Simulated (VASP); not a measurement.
**YSb in VASP 6.6.1, single-point calculation**

INCAR

```
PREC = Accurate
NBANDS = 15
LWAVE = .FALSE.
ISIF = 2
LCHARG = .FALSE.
LREAL = .FALSE.
SIGMA = 0.01
IBRION = -1
NSW = 0
ISMEAR = -4
EDIFF = 1E-7
ENCUT = 520
LASPH = .TRUE.
NELM = 120
GGA = PE
```

KPOINTS

```
KPOINTS created by Atomic Simulation Environment
0
Gamma
6 6 6
0 0 0
```

POSCAR

```
Y  Sb
 1.0000000000000000
    -0.1555174763000000    3.4049979012999998    3.4049979012999998
     3.4049979012999998   -0.1555174763000000    3.4049979012999998
     3.4049979012999998    3.4049979012999998   -0.1555174763000000
 Y   Sb
   1   1
Cartesian
 -0.0356399334113707 -0.0356399334113707 -0.0356399334113707
  1.6992595149863705  1.6992595149863705  1.6992595149863707
```

The recommended PBE PAW datasets give the neutral cell 16 valence electrons.

Command

```
mpirun -np 1 vasp_std
```

OSZICAR

```
N       E                     dE             d eps       ncg     rms          rms(c)
DAV:   1     0.535696407857E+02    0.53570E+02   -0.66984E+03   960   0.915E+02
DAV:   2    -0.924095459226E+01   -0.62811E+02   -0.58877E+02  1261   0.185E+02
DAV:   3    -0.128226765418E+02   -0.35817E+01   -0.35323E+01  1496   0.335E+01
DAV:   4    -0.129825059116E+02   -0.15983E+00   -0.15973E+00  1242   0.680E+00
DAV:   5    -0.129852202652E+02   -0.27144E-02   -0.27142E-02  1452   0.866E-01    0.212E+01
DAV:   6    -0.118825997547E+02    0.11026E+01   -0.15689E+00  1128   0.610E+00    0.161E+01
DAV:   7    -0.118454004439E+02    0.37199E-01   -0.92034E-01  1270   0.469E+00    0.491E+00
DAV:   8    -0.118297324086E+02    0.15668E-01   -0.28703E-01  1107   0.295E+00    0.737E-01
DAV:   9    -0.118218468237E+02    0.78856E-02   -0.20577E-02  1079   0.908E-01    0.244E-01
DAV:  10    -0.118218782295E+02   -0.31406E-04   -0.42803E-03  1324   0.354E-01    0.237E-01
DAV:  11    -0.118219775867E+02   -0.99357E-04   -0.45047E-04  1123   0.165E-01    0.111E-01
DAV:  12    -0.118219654537E+02    0.12133E-04   -0.33582E-05  1370   0.354E-02    0.261E-02
DAV:  13    -0.118219726816E+02   -0.72279E-05   -0.48032E-05  1319   0.382E-02    0.132E-02
DAV:  14    -0.118219721540E+02    0.52758E-06   -0.53131E-06  1318   0.133E-02    0.104E-02
DAV:  15    -0.118219713826E+02    0.77143E-06   -0.20458E-06  1350   0.854E-03    0.485E-03
DAV:  16    -0.118219713708E+02    0.11779E-07   -0.22423E-07  1231   0.280E-03
   1 F= -.11821971E+02 E0= -.11821971E+02  d E =0.000000E+00
```

From OUTCAR

```
k-points           NKPTS =     32   k-points in BZ     NKDIM =     32   number of bands    NBANDS=     15

   NELECT =      16.0000    total number of electrons

   dimension x,y,z NGX =    36 NGY =   36 NGZ =   36
   dimension x,y,z NGXF=    72 NGYF=   72 NGZF=   72

  energy-cutoff  :      520.00
  volume of cell :       84.36
      direct lattice vectors                 reciprocal lattice vectors
    -0.155517476  3.404997901  3.404997901    -0.137147231  0.143710986  0.143710986
     3.404997901 -0.155517476  3.404997901     0.143710986 -0.137147231  0.143710986
     3.404997901  3.404997901 -0.155517476     0.143710986  0.143710986 -0.137147231

 k-points in reciprocal lattice and weights: KPOINTS created by Atomic Simulation Env
   0.00000000  0.00000000  0.00000000       0.005
   0.16666667 -0.00000000 -0.00000000       0.028
   0.33333333  0.00000000  0.00000000       0.028
   0.50000000  0.00000000  0.00000000       0.014
   0.16666667  0.16666667 -0.00000000       0.028
   0.33333333  0.16666667  0.00000000       0.056
   0.50000000  0.16666667  0.00000000       0.056
  -0.33333333  0.16666667 -0.00000000       0.056
   ...

 E-fermi :   1.8890

 k-point     1 :       0.0000    0.0000    0.0000
  band No.  band energies     occupation
      1     -40.8142      2.00000
      2     -20.7722      2.00000
      3     -20.7663      2.00000
      4     -20.7663      2.00000
      5      -6.2461      2.00000
      6       1.0358      2.00000
      7       1.0358      2.00000
      8       1.3502      2.00000
      9       4.3561      0.00000
     10       4.3561      0.00000
     11       4.3762      0.00000
     12       7.4335      0.00000
     13       7.8511      0.00000
     14       7.8511      0.00000
     15       8.3274      0.00000

 k-point     2 :       0.1667   -0.0000   -0.0000
  band No.  band energies     occupation
      1     -40.8139      2.00000
      2     -20.7764      2.00000
      3     -20.7706      2.00000
      4     -20.7672      2.00000
      5      -6.1243      2.00000
      6       0.6595      2.00000
      7       1.1251      2.00000
      8       1.3679      2.00000
      9       4.2415      0.00000
     10       4.3098      0.00000
     11       5.1074      0.00000
     12       6.4795      0.00000
     13       7.3391      0.00000
     14       7.5358      0.00000
     15       8.3225      0.00000

 k-point     3 :       0.3333    0.0000    0.0000
  band No.  band energies     occupation
      1     -40.8134      2.00000
      2     -20.7904      2.00000
      3     -20.7737      2.00000
      4     -20.7690      2.00000
      5      -5.8636      2.00000
      6       0.1111      2.00000
      7       1.2966      2.00000
      8       1.4316      2.00000
      9       4.2182      0.00000
     10       4.4336      0.00000
     11       4.9647      0.00000
     12       6.1348      0.00000
     13       6.3245      0.00000
     14       6.8524      0.00000
     15       8.6380      0.00000

 ...

  Total       -0.1696497     -0.1696497     -0.1696497      0.1263026      0.1263026      0.1263026
  in kB       -3.2219883     -3.2219883     -3.2219883      2.3987399      2.3987399      2.3987399
  external PRESSURE =      -3.2219883 kB  Pullay stress =       0.0000000 kB

 POSITION                                       TOTAL-FORCE (eV/Angst)
 -----------------------------------------------------------------------------------
      6.61884      6.61884      6.61884        -0.010515     -0.010515     -0.010515
      1.69926      1.69926      1.69926         0.010515      0.010515      0.010515
 -----------------------------------------------------------------------------------
    total drift:                               -0.000542     -0.000542     -0.000542

  FREE ENERGIE OF THE ION-ELECTRON SYSTEM (eV)
  ---------------------------------------------------
  free  energy   TOTEN  =       -11.8219713708 eV

  energy  without entropy=      -11.8219713708  energy(sigma->0) =      -11.82197137
```

It converged. Results: gap between bands v and c on the k mesh 1.36 eV; least direct gap on the k mesh 1.36 eV; pressure -0.3 GPa; largest force 0.02 eV/Å. Band v is the last that the valence electrons fill when counted band by band, and c is the next.

On sound settings PBE gives a gap of 1.36 eV on its mesh and a pressure of -0.3 GPa for the intended cell.

The run took about 18 s on one core of a shared host (Intel Xeon 6975P-C) and held 0.22 GiB at most.
